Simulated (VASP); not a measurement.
OSZICAR of a VASP run on Na:

OSZICAR:
```
       N       E                     dE             d eps       ncg     rms          rms(c)
DAV:   1     0.108089469274E+03    0.10809E+03   -0.94550E+03   888   0.902E+02
DAV:   2     0.106149180260E+01   -0.10703E+03   -0.10584E+03   618   0.315E+02
DAV:   3    -0.366729911732E+01   -0.47288E+01   -0.47016E+01   678   0.802E+01
DAV:   4    -0.375031388288E+01   -0.83015E-01   -0.83005E-01   648   0.112E+01
DAV:   5    -0.375280344973E+01   -0.24896E-02   -0.24896E-02   720   0.192E+00    0.709E-01
DAV:   6    -0.363014050379E+01    0.12266E+00   -0.30389E-01   600   0.167E+00    0.375E-01
DAV:   7    -0.359708120489E+01    0.33059E-01   -0.13638E-01   642   0.115E+00    0.178E-01
DAV:   8    -0.359279544394E+01    0.42858E-02   -0.20354E-02   630   0.554E-01    0.714E-02
DAV:   9    -0.359338988141E+01   -0.59444E-03   -0.42397E-03   606   0.229E-01    0.329E-02
DAV:  10    -0.359341227939E+01   -0.22398E-04   -0.46241E-03   612   0.161E-01    0.383E-02
DAV:  11    -0.359354939514E+01   -0.13712E-03   -0.13811E-03   606   0.111E-01    0.983E-03
DAV:  12    -0.359363547943E+01   -0.86084E-04   -0.21764E-04   432   0.638E-02    0.750E-03
DAV:  13    -0.359379772556E+01   -0.16225E-03   -0.56032E-05   444   0.301E-02    0.263E-03
DAV:  14    -0.359380940793E+01   -0.11682E-04   -0.62215E-06   462   0.103E-02    0.199E-03
DAV:  15    -0.359383219703E+01   -0.22789E-04   -0.10013E-05   426   0.110E-02    0.822E-04
DAV:  16    -0.359383385037E+01   -0.16533E-05   -0.34178E-07   456   0.574E-03
   1 F= -.35938339E+01 E0= -.35935808E+01  d E =-.359383E+01
       N       E                     dE             d eps       ncg     rms          rms(c)
DAV:   1    -0.359393876188E+01   -0.10656E-03   -0.24805E-02   642   0.116E+00    0.551E-03
DAV:   2    -0.359397711758E+01   -0.38356E-04   -0.37773E-04   630   0.167E-01    0.144E-03
DAV:   3    -0.359397959414E+01   -0.24766E-05   -0.95205E-06   360   0.291E-02    0.131E-03
DAV:   4    -0.359398086213E+01   -0.12680E-05   -0.19649E-06   348   0.151E-02
   2 F= -.35939809E+01 E0= -.35937533E+01  d E =-.147012E-03
       N       E                     dE             d eps       ncg     rms          rms(c)
DAV:   1    -0.359399649141E+01   -0.16897E-04   -0.22377E-01   654   0.350E+00    0.169E-02
DAV:   2    -0.359432683736E+01   -0.33035E-03   -0.34308E-03   594   0.504E-01    0.395E-03
DAV:   3    -0.359434013404E+01   -0.13297E-04   -0.11066E-04   588   0.890E-02    0.501E-03
DAV:   4    -0.359433995555E+01    0.17849E-06   -0.42372E-06   348   0.196E-02
   3 F= -.35943400E+01 E0= -.35941921E+01  d E =-.506105E-03
```

Problem. Which electronic solver shows in the log?

Solution. It is blocked Davidson (ALGO = Normal, or the opening steps of other solvers). The INCAR had ALGO = Normal.

Problem. Can the final energy be trusted as converged?

Solution. The run converged. It stopped with EDIFF = 1E-5, NELM = 100, NSW = 50 and EDIFFG = -0.03 after 3 ionic steps (PBE GGA, plane waves, VASP's PBE PAW potentials (set 64)).

The cell is a thin slab with vacuum, built from Na (bcc): (110) face.
